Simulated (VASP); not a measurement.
Given:

```
Be2C
1.0
    0.00000     2.20673     2.20673
    2.20673     0.00000     2.20673
    2.20673     2.20673     0.00000
Be C
2 1
Direct
  0.25000   0.25000   0.25000
  0.75000   0.75000   0.75000
  0.00000   0.00000   0.00000
```

The numbers are results of rev-vdW-DF2, VASP's PBE PAW potentials (set 64) (plane waves; VASP), not measurements. Settings: 520 eV cut-off, 9×9×9 Γ-centred mesh, Gaussian smearing of 0.050 eV, potentials Be C.

Q: Give the stress tensor in GPa (positive for a compressed cell).

A: 
```
-10.61    0.00    0.00
  0.00  -10.61    0.00
  0.00    0.00  -10.61
```
The pressure is its mean diagonal, -10.61 GPa.

The compound is Be2C in the antifluorite structure. This cell is one point of a volume scan, at 1.06 of the reference volume.
